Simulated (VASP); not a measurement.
Here is the system:

```yaml
crystal:
  lattice:
    - [1.39867, -2.41410, 0.00000]
    - [1.39867, 2.41410, 0.00000]
    - [0.00000, 0.00000, 4.40816]
  atoms:
    - { symbol: Os, position: [0.33333, 0.66667, 0.25000] }
    - { symbol: Os, position: [0.69543, 0.36209, 0.75000] }
```

Method: PBE GGA, VASP's PBE PAW potentials (set 64) (plane waves; VASP 6.6.1). Settings: 400 eV cut-off, 13×13×8 Γ-centred mesh, first-order Methfessel-Paxton smearing of 0.10 eV, potentials Os.

### Question
Which forces act on the atoms, in eV/Å?

### Answer

```csv
atom,Fx,Fy,Fz
Os1,0.610,0.027,0.000
Os2,-0.610,-0.027,0.000
```

### Question
Give the stress tensor in GPa (positive for a compressed cell).

### Answer

```
-15.16   -1.10    0.00
 -1.10  -13.40    0.00
  0.00    0.00  -16.86
```
The pressure is its mean diagonal, -15.14 GPa.

The compound is Os in the hcp structure. The cell was not relaxed at this level, atoms are displaced from their ideal sites.
